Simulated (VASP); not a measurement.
These are PBE GGA, VASP's PBE PAW potentials (set 64) (plane waves; VASP) values and carry that method's errors.

VASP ran on this input.

File POSCAR:
```
Ge on CeO2
1.0
  4.0008100000   0.0000000000   0.0000000000
 -2.0004050000   3.4648030000   0.0000000000
  0.0000000000   0.0000000000  32.2586200000
O Ce Ge
6 3 6
direct
  0.6666670000   0.3333330000   0.2323301308
  0.3333330000   0.6666670000   0.3296026186
  0.0000000000   0.0000000000   0.2821557987
  0.0000000000   0.0000000000   0.4255606713
  0.6666670000   0.3333330000   0.3775551713
  0.3333330000   0.6666670000   0.4755460757
  0.3333330000   0.6666670000   0.2565550210
  0.0000000000   0.0000000000   0.3576410794
  0.6666670000   0.3333330000   0.4460442486
  0.0000000000   0.0000000000   0.5641169207
  0.3333330000   0.6666670000   0.5384584893
  0.6666670000   0.3333330000   0.6659487431
  0.0000000000   0.0000000000   0.6401470753
  0.3333330000   0.6666670000   0.7697513098
  0.6666670000   0.3333330000   0.7418296465
```

**INCAR**
```
SYSTEM = Ge on CeO2
PREC = Normal
ENCUT = 450
EDIFF = 1E-5
NELM = 100
ALGO = Normal
LREAL = Auto
LASPH = .TRUE.
ISMEAR = 1
SIGMA = 0.1
GGA = PE
LMAXMIX = 6
LWAVE = .TRUE.
LCHARG = .FALSE.
NELMIN = 4
LDIPOL = .TRUE.
IDIPOL = 3
DIPOL = 0.5 0.5 0.5
SYMPREC = 1E-4
IBRION = 2
ISIF = 2
NSW = 120
EDIFFG = -0.03
```

File KPOINTS:
```
Automatic mesh
0
Gamma
7 7 1
0 0 0
```

POTCAR, in this order: O Ce Ge (PBE.64 set). Program: vasp_std.

The run wrote:

File OSZICAR:
```
...
DAV:   4    -0.103252818983E+03    0.20670E-02   -0.12201E-02  1552   0.214E-01    0.189E-01
DAV:   5    -0.103252973626E+03   -0.15464E-03   -0.18589E-03  1432   0.124E-01    0.135E-01
DAV:   6    -0.103252953114E+03    0.20513E-04   -0.38088E-04  1152   0.634E-02    0.480E-02
DAV:   7    -0.103252990528E+03   -0.37414E-04   -0.18388E-04   864   0.390E-02    0.117E-01
DAV:   8    -0.103252935993E+03    0.54534E-04   -0.12505E-04   838   0.348E-02    0.147E-02
DAV:   9    -0.103252940929E+03   -0.49351E-05   -0.70885E-07   672   0.191E-02
  55 F= -.10325294E+03 E0= -.10325892E+03  d E =-.498561E-03
       N       E                     dE             d eps       ncg     rms          rms(c)
DAV:   1    -0.103252950593E+03   -0.14599E-04   -0.14096E-03  1043   0.169E-01    0.212E-02
DAV:   2    -0.103263781651E+03   -0.10831E-01   -0.18936E-02  1552   0.338E-01    0.125E+00
DAV:   3    -0.103252856385E+03    0.10925E-01   -0.92250E-03  1448   0.300E-01    0.273E-01
DAV:   4    -0.103252961493E+03   -0.10511E-03   -0.14072E-03  1208   0.773E-02    0.146E-01
DAV:   5    -0.103252986609E+03   -0.25115E-04   -0.85153E-04  1151   0.731E-02    0.107E-01
DAV:   6    -0.103252955352E+03    0.31257E-04   -0.35048E-04  1016   0.537E-02    0.370E-02
DAV:   7    -0.103252976357E+03   -0.21005E-04   -0.48388E-05   839   0.264E-02    0.723E-02
DAV:   8    -0.103252952328E+03    0.24029E-04   -0.50619E-05   736   0.225E-02    0.313E-02
DAV:   9    -0.103252952623E+03   -0.29479E-06   -0.70433E-06   672   0.127E-02
  56 F= -.10325295E+03 E0= -.10325908E+03  d E =-.510255E-03
       N       E                     dE             d eps       ncg     rms          rms(c)
DAV:   1    -0.103252956877E+03   -0.45484E-05   -0.35091E-04  1056   0.851E-02    0.664E-03
DAV:   2    -0.103252970447E+03   -0.13570E-04   -0.23674E-05   669   0.270E-02    0.637E-02
DAV:   3    -0.103252961718E+03    0.87288E-05   -0.22655E-05   757   0.278E-02    0.323E-02
DAV:   4    -0.103252958682E+03    0.30365E-05   -0.19872E-05   645   0.139E-02
  57 F= -.10325296E+03 E0= -.10325904E+03  d E =-.516314E-03
       N       E                     dE             d eps       ncg     rms          rms(c)
DAV:   1    -0.103252914161E+03    0.47557E-04   -0.13548E-01   914   0.161E+00    0.769E-02
DAV:   2    -0.103267928769E+03   -0.15015E-01   -0.67623E-02  1448   0.682E-01    0.130E+00
DAV:   3    -0.103255922693E+03    0.12006E-01   -0.12428E-02  1336   0.388E-01    0.959E-01
DAV:   4    -0.103255080025E+03    0.84267E-03   -0.11001E-02  1528   0.271E-01    0.643E-01
DAV:   5    -0.103253407753E+03    0.16723E-02   -0.53072E-03  1480   0.194E-01    0.247E-01
DAV:   6    -0.103253268610E+03    0.13914E-03   -0.86893E-04  1312   0.804E-02    0.725E-02
DAV:   7    -0.103253376490E+03   -0.10788E-03   -0.50878E-04  1104   0.673E-02    0.195E-01
DAV:   8    -0.103253471654E+03   -0.95165E-04   -0.12624E-03  1288   0.872E-02    0.240E-01
DAV:   9    -0.103253296584E+03    0.17507E-03   -0.20766E-04  1032   0.610E-02    0.174E-01
DAV:  10    -0.103253279637E+03    0.16948E-04   -0.68504E-05  1120   0.410E-02    0.126E-01
DAV:  11    -0.103253245825E+03    0.33812E-04   -0.59826E-05   800   0.277E-02    0.528E-02
DAV:  12    -0.103253249822E+03   -0.39971E-05    0.34150E-06   680   0.153E-02
  58 F= -.10325325E+03 E0= -.10325931E+03  d E =-.291140E-03
       N       E                     dE             d eps       ncg     rms          rms(c)
DAV:   1    -0.103253225388E+03    0.20437E-04   -0.24238E-02   970   0.684E-01    0.370E-02
DAV:   2    -0.103256053876E+03   -0.28285E-02   -0.15537E-02  1448   0.298E-01    0.124E+00
DAV:   3    -0.103253205334E+03    0.28485E-02   -0.12965E-02  1392   0.220E-01    0.167E-01
DAV:   4    -0.103253695216E+03   -0.48988E-03   -0.13817E-03  1280   0.104E-01    0.312E-01
DAV:   5    -0.103253373998E+03    0.32122E-03   -0.14511E-03  1152   0.932E-02    0.130E-01
DAV:   6    -0.103253300156E+03    0.73842E-04   -0.23120E-04   976   0.506E-02    0.661E-02
DAV:   7    -0.103253296430E+03    0.37258E-05   -0.47275E-05  1000   0.309E-02
  59 F= -.10325330E+03 E0= -.10325952E+03  d E =-.337749E-03
       N       E                     dE             d eps       ncg     rms          rms(c)
DAV:   1    -0.103253291984E+03    0.81723E-05   -0.35480E-03  1056   0.262E-01    0.278E-02
DAV:   2    -0.103255128238E+03   -0.18363E-02   -0.10406E-02  1496   0.189E-01    0.104E+00
DAV:   3    -0.103253169578E+03    0.19587E-02   -0.92362E-03  1352   0.174E-01    0.739E-02
DAV:   4    -0.103253305026E+03   -0.13545E-03   -0.47587E-04  1128   0.592E-02    0.679E-02
DAV:   5    -0.103254275866E+03   -0.97084E-03   -0.15134E-03  1083   0.100E-01    0.420E-01
DAV:   6    -0.103253273084E+03    0.10028E-02   -0.11440E-03  1096   0.914E-02    0.171E-02
DAV:   7    -0.103253299033E+03   -0.25949E-04   -0.33015E-05   888   0.230E-02    0.278E-02
DAV:   8    -0.103253298897E+03    0.13646E-06   -0.19464E-05   709   0.195E-02
  60 F= -.10325330E+03 E0= -.10325943E+03  d E =-.340215E-03
       N       E                     dE             d eps       ncg     rms          rms(c)
DAV:   1    -0.103253271429E+03    0.27604E-04   -0.14385E-02   988   0.527E-01    0.334E-02
DAV:   2    -0.103256142175E+03   -0.28707E-02   -0.18263E-02  1448   0.276E-01    0.119E+00
DAV:   3    -0.103253218280E+03    0.29239E-02   -0.15487E-02  1400   0.227E-01    0.169E-01
DAV:   4    -0.103253659334E+03   -0.44105E-03   -0.10110E-03  1200   0.915E-02    0.256E-01
DAV:   5    -0.103253311543E+03    0.34779E-03   -0.51489E-04   984   0.719E-02    0.517E-02
DAV:   6    -0.103253316108E+03   -0.45649E-05   -0.13191E-04   974   0.428E-02    0.509E-02
DAV:   7    -0.103253343461E+03   -0.27353E-04   -0.31438E-05   864   0.307E-02    0.789E-02
DAV:   8    -0.103253308739E+03    0.34722E-04   -0.57494E-05   719   0.276E-02    0.285E-02
DAV:   9    -0.103253309099E+03   -0.36052E-06   -0.22883E-05   760   0.217E-02
  61 F= -.10325331E+03 E0= -.10325946E+03  d E =-.350418E-03
       N       E                     dE             d eps       ncg     rms          rms(c)
DAV:   1    -0.103253166772E+03    0.14197E-03   -0.66069E-02   912   0.117E+00    0.662E-02
DAV:   2    -0.103281965124E+03   -0.28798E-01   -0.70940E-02  1568   0.705E-01    0.173E+00
DAV:   3    -0.103254373624E+03    0.27591E-01   -0.14137E-02  1400   0.530E-01    0.931E-01
DAV:   4    -0.103253344368E+03    0.10293E-02   -0.10991E-02  1656   0.208E-01    0.192E-01
DAV:   5    -0.103254057731E+03   -0.71336E-03   -0.37991E-03  1584   0.169E-01    0.435E-01
DAV:   6    -0.103253430178E+03    0.62755E-03   -0.32036E-03  1256   0.133E-01    0.112E-01
DAV:   7    -0.103253685546E+03   -0.25537E-03   -0.60265E-04  1272   0.832E-02    0.214E-01
DAV:   8    -0.103253450232E+03    0.23531E-03   -0.69997E-04  1048   0.706E-02    0.129E-01
DAV:   9    -0.103253415325E+03    0.34907E-04   -0.18854E-04  1088   0.475E-02    0.213E-02
DAV:  10    -0.103253417546E+03   -0.22215E-05    0.20187E-07   736   0.247E-02
  62 F= -.10325342E+03 E0= -.10325958E+03  d E =-.108447E-03
       N       E                     dE             d eps       ncg     rms          rms(c)
DAV:   1    -0.103253422170E+03   -0.68452E-05   -0.64023E-04  1056   0.116E-01    0.312E-02
DAV:   2    -0.103284970515E+03   -0.31548E-01   -0.60746E-02  1576   0.479E-01    0.320E+00
DAV:   3    -0.103253150354E+03    0.31820E-01   -0.13548E-01  1504   0.489E-01    0.420E-01
DAV:   4    -0.103253643666E+03   -0.49331E-03   -0.40572E-03  1416   0.129E-01    0.289E-01
DAV:   5    -0.103253980508E+03   -0.33684E-03   -0.40419E-03  1432   0.158E-01    0.420E-01
DAV:   6    -0.103253376652E+03    0.60386E-03   -0.36762E-03  1295   0.134E-01    0.465E-02
DAV:   7    -0.103253413989E+03   -0.37337E-04   -0.55013E-05   848   0.283E-02    0.208E-02
DAV:   8    -0.103253417971E+03   -0.39817E-05   -0.56737E-06   751   0.183E-02
  63 F= -.10325342E+03 E0= -.10325955E+03  d E =-.108872E-03
```

File OUTCAR:
```
------------------------ aborting loop because EDIFF is reached ----------------------------------------
  FORCE on cell =-STRESS in cart. coord.  units (eV):
  Direction    XX          YY          ZZ          XY          YZ          ZX
  --------------------------------------------------------------------------------------
  Total       -5.9824353     -5.9824350     -0.4641180      0.0000000      0.0000000      0.0000000
  in kB      -21.4346470    -21.4346459     -1.6629024      0.0000000      0.0000000      0.0000000
  external PRESSURE =     -14.8440651 kB  Pullay stress =       0.0000000 kB
  volume of cell :      447.17
      direct lattice vectors                 reciprocal lattice vectors
     4.000810000  0.000000000  0.000000000     0.249949385  0.144308349  0.000000000
    -2.000405000  3.464803000  0.000000000     0.000000000  0.288616698  0.000000000
     0.000000000  0.000000000 32.258620000     0.000000000  0.000000000  0.030999466
 POSITION                                       TOTAL-FORCE (eV/Angst)
 -----------------------------------------------------------------------------------
      2.00041      1.15493      7.60184         0.000000     -0.000000      0.001742
     -0.00000      2.30987     10.56378         0.000000      0.000000      0.002746
     -0.00000      0.00000      9.06666         0.000000     -0.000000      0.007705
     -0.00000      0.00000     13.72233        -0.000000      0.000000     -0.002032
      2.00041      1.15493     12.14638        -0.000000     -0.000000     -0.000345
     -0.00000      2.30987     15.41909        -0.000000     -0.000000     -0.028970
     -0.00000      2.30987      8.28828        -0.000000      0.000000     -0.005915
     -0.00000      0.00000     11.28905         0.000000     -0.000000     -0.018601
      2.00041      1.15493     14.31037         0.000000      0.000000     -0.014998
     -0.00000      0.00000     18.17431         0.000000     -0.000000      0.008409
     -0.00000      2.30987     17.30254         0.000000     -0.000000      0.004403
      2.00041      1.15493     21.55501         0.000000     -0.000000      0.025071
     -0.00000      0.00000     20.68213         0.000000     -0.000000      0.006125
     -0.00000      2.30987     24.94335         0.000000     -0.000000      0.026673
      2.00041      1.15493     24.07569        -0.000000      0.000000     -0.012014
 -----------------------------------------------------------------------------------
    total drift:                                0.000045     -0.000031     -0.014117
  FREE ENERGIE OF THE ION-ELECTRON SYSTEM (eV)
  ---------------------------------------------------
  free  energy   TOTEN  =      -103.2534179709 eV

  energy  without entropy=     -103.2718084333  energy(sigma->0) =     -103.25954813

 reached required accuracy - stopping structural energy minimisation
```
(Selected blocks of OUTCAR.)

CONTCAR:
```
Ge on CeO2
   1.00000000000000
     4.0008100000000004    0.0000000000000000    0.0000000000000000
    -2.0004050000000002    3.4648029999999999    0.0000000000000000
     0.0000000000000000    0.0000000000000000   32.2586200000000005
  O               Ce              Ge
     6     3     6
Direct
     0.6666669999999968    0.3333330000000032    0.2356530954732975
     0.3333330000000032    0.6666669999999968    0.3274714378916320
     0.0000000000000000    0.0000000000000000    0.2810616611449286
     0.0000000000000000    0.0000000000000000    0.4253849784853265
     0.6666669999999968    0.3333330000000032    0.3765311754047250
     0.3333330000000032    0.6666669999999968    0.4779834729120753
     0.3333330000000032    0.6666669999999968    0.2569322027479786
     0.0000000000000000    0.0000000000000000    0.3499546749363602
     0.6666669999999968    0.3333330000000032    0.4436139371455335
     0.0000000000000000    0.0000000000000000    0.5633939308877798
     0.3333330000000032    0.6666669999999968    0.5363696180728231
     0.6666669999999968    0.3333330000000032    0.6681938490962055
     0.0000000000000000    0.0000000000000000    0.6411349787064190
     0.3333330000000032    0.6666669999999968    0.7732305800569116
     0.6666669999999968    0.3333330000000032    0.7463334071380113
```

At this cut-off the stress carries a Pulay error, which pulls relaxed volumes low.

The cell is a slab of Ge on CeO2 with vacuum, on one fixed in-plane lattice that stretches the CeO2 by about 4.6%, so the in-plane stress is largely built in. The run is not spin-polarised, so no magnetic state was tried, and it has no Hubbard U, without which PBE tends to spread out electrons in Ce 4f states instead of localising them as Ce³⁺. VASP warned that the highest band is occupied, so more bands are needed.
